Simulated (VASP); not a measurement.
# Ca2Si in VASP 6.6.1, single-point calculation

INCAR

```
NELM = 120
GGA = PS
ISMEAR = 0
NBANDS = 19
ISIF = 2
LWAVE = .FALSE.
LREAL = .FALSE.
ENCUT = 400
LCHARG = .FALSE.
EDIFF = 1E-7
NSW = 0
PREC = Accurate
LASPH = .TRUE.
IBRION = -1
SIGMA = 0.01
```

KPOINTS

```
KPOINTS created by Atomic Simulation Environment
0
Gamma
6 6 6
0 0 0
```

POSCAR

```
Si Ca
 1.0000000000000000
    -0.0000000000000000    3.5797138322790834    3.5797138322790834
     3.5797138322790834    0.0000000000000000    3.5797138322790834
     3.5797138322790834    3.5797138322790834    0.0000000000000000
 Si  Ca
   1   2
Cartesian
 -0.0000000000000000 -0.0000000000000000  0.0000000000000000
  1.7898569161395415  1.7898569161395415  1.7898569161395415
  5.3695707484186253  5.3695707484186253  5.3695707484186253
```

The recommended PBE PAW datasets give the neutral cell 24 valence electrons.

Command

```
mpirun -np 1 vasp_std
```

OSZICAR

```
N       E                     dE             d eps       ncg     rms          rms(c)
DAV:   1     0.174691560495E+03    0.17469E+03   -0.10416E+04   608   0.941E+02
DAV:   2    -0.131362520466E+01   -0.17601E+03   -0.17262E+03   662   0.302E+02
DAV:   3    -0.116063151215E+02   -0.10293E+02   -0.10247E+02  1162   0.548E+01
DAV:   4    -0.120139010678E+02   -0.40759E+00   -0.40718E+00   861   0.110E+01
DAV:   5    -0.120351828468E+02   -0.21282E-01   -0.21279E-01  1007   0.172E+00    0.555E+00
DAV:   6    -0.114450446480E+02    0.59014E+00   -0.16538E+00   712   0.337E+00    0.305E+00
DAV:   7    -0.113720079016E+02    0.73037E-01   -0.46776E-01   840   0.231E+00    0.983E-01
DAV:   8    -0.113670234448E+02    0.49845E-02   -0.67271E-02   733   0.133E+00    0.201E-01
DAV:   9    -0.113661034468E+02    0.92000E-03   -0.62474E-03   815   0.344E-01    0.144E-01
DAV:  10    -0.113662287923E+02   -0.12535E-03   -0.10541E-03   966   0.188E-01    0.353E-02
DAV:  11    -0.113662115042E+02    0.17288E-04   -0.76439E-05   890   0.663E-02    0.217E-02
DAV:  12    -0.113662021988E+02    0.93054E-05   -0.63097E-05  1006   0.450E-02    0.316E-03
DAV:  13    -0.113662027469E+02   -0.54817E-06   -0.35987E-06   944   0.853E-03    0.238E-03
DAV:  14    -0.113662024267E+02    0.32022E-06   -0.26239E-07   652   0.277E-03    0.133E-03
DAV:  15    -0.113662025639E+02   -0.13724E-06   -0.81347E-08   473   0.171E-03    0.442E-04
DAV:  16    -0.113662025583E+02    0.56380E-08   -0.16136E-08   415   0.675E-04
   1 F= -.11366203E+02 E0= -.11366203E+02  d E =-.290353E-36
```

Standard output (part)

```
POSCAR found type information on POSCAR SiCa
 POSCAR found :  2 types and       3 ions
 LDA part: xc-table for (Slater+PW92), standard interpolation
 POSCAR, INCAR and KPOINTS ok, starting setup
 WAVECAR not read
 entering main loop
```

From OUTCAR

```
k-points           NKPTS =     16   k-points in BZ     NKDIM =     16   number of bands    NBANDS=     19

   NELECT =      24.0000    total number of electrons

   dimension x,y,z NGX =    36 NGY =   36 NGZ =   36
   dimension x,y,z NGXF=    72 NGYF=   72 NGZF=   72

  energy-cutoff  :      400.00
  volume of cell :       91.74
      direct lattice vectors                 reciprocal lattice vectors
     0.000000000  3.579713832  3.579713832    -0.139675969  0.139675969  0.139675969
     3.579713832  0.000000000  3.579713832     0.139675969 -0.139675969  0.139675969
     3.579713832  3.579713832  0.000000000     0.139675969  0.139675969 -0.139675969

 k-points in reciprocal lattice and weights: KPOINTS created by Atomic Simulation Env
   0.00000000  0.00000000  0.00000000       0.005
   0.16666667  0.00000000  0.00000000       0.037
   0.33333333  0.00000000  0.00000000       0.037
   0.50000000  0.00000000  0.00000000       0.019
   0.16666667  0.16666667  0.00000000       0.028
   0.33333333  0.16666667  0.00000000       0.111
   0.50000000  0.16666667  0.00000000       0.111
  -0.33333333  0.16666667  0.00000000       0.111
   ...

 E-fermi :   2.2898

 k-point     1 :       0.0000    0.0000    0.0000
  band No.  band energies     occupation
      1     -38.1930      2.00000
      2     -38.1476      2.00000
      3     -19.3426      2.00000
      4     -19.3426      2.00000
      5     -19.3426      2.00000
      6     -19.2006      2.00000
      7     -19.2006      2.00000
      8     -19.2006      2.00000
      9      -4.3294      2.00000
     10       1.8275      2.00000
     11       1.8275      2.00000
     12       1.8275      2.00000
     13       3.9193      0.00000
     14       4.0678      0.00000
     15       4.0678      0.00000
     16       7.0478      0.00000
     17       7.0478      0.00000
     18       7.0478      0.00000
     19       7.8843      0.00000

 k-point     2 :       0.1667    0.0000    0.0000
  band No.  band energies     occupation
      1     -38.1898      2.00000
      2     -38.1506      2.00000
      3     -19.3357      2.00000
      4     -19.3337      2.00000
      5     -19.3337      2.00000
      6     -19.2134      2.00000
      7     -19.2107      2.00000
      8     -19.2107      2.00000
      9      -4.1755      2.00000
     10       1.2731      2.00000
     11       1.9046      2.00000
     12       1.9046      2.00000
     13       4.1484      0.00000
     14       4.1484      0.00000
     15       4.7593      0.00000
     16       6.3536      0.00000
     17       6.6130      0.00000
     18       6.6130      0.00000
     19       7.0292      0.00000

 k-point     3 :       0.3333    0.0000    0.0000
  band No.  band energies     occupation
      1     -38.1813      2.00000
      2     -38.1587      2.00000
      3     -19.3155      2.00000
      4     -19.3090      2.00000
      5     -19.3090      2.00000
      6     -19.2455      2.00000
      7     -19.2379      2.00000
      8     -19.2379      2.00000
      9      -3.8286      2.00000
     10       0.5721      2.00000
     11       2.0627      2.00000
     12       2.0627      2.00000
     13       4.4021      0.00000
     14       4.4021      0.00000
     15       5.0591      0.00000
     16       5.7537      0.00000
     17       6.0779      0.00000
     18       6.0779      0.00000
     19       6.5573      0.00000

 ...

  Total       -0.5507038     -0.5507038     -0.5507038      0.0000000      0.0000000     -0.0000000
  in kB       -9.6173123     -9.6173123     -9.6173123      0.0000000      0.0000000     -0.0000000
  external PRESSURE =      -9.6173123 kB  Pullay stress =       0.0000000 kB

 POSITION                                       TOTAL-FORCE (eV/Angst)
 -----------------------------------------------------------------------------------
      0.00000      0.00000      0.00000        -0.000000     -0.000000      0.000000
      1.78986      1.78986      1.78986         0.000000      0.000000      0.000000
      5.36957      5.36957      5.36957         0.000000     -0.000000     -0.000000
 -----------------------------------------------------------------------------------
    total drift:                                0.000000      0.000000      0.000000

  FREE ENERGIE OF THE ION-ELECTRON SYSTEM (eV)
  ---------------------------------------------------
  free  energy   TOTEN  =       -11.3662025583 eV

  energy  without entropy=      -11.3662025583  energy(sigma->0) =      -11.36620256
```

It converged. Results: gap between bands v and c on the k mesh 0.50 eV; least direct gap on the k mesh 0.50 eV; pressure -1.0 GPa. Band v is the last that the valence electrons fill when counted band by band, and c is the next.

On sound settings PBEsol gives a gap of 0.50 eV on its mesh and a pressure of -1.0 GPa for the intended cell.

The run took about 31 s on one core of a shared host (Intel Xeon Platinum 8488C) and held 0.19 GiB at most.
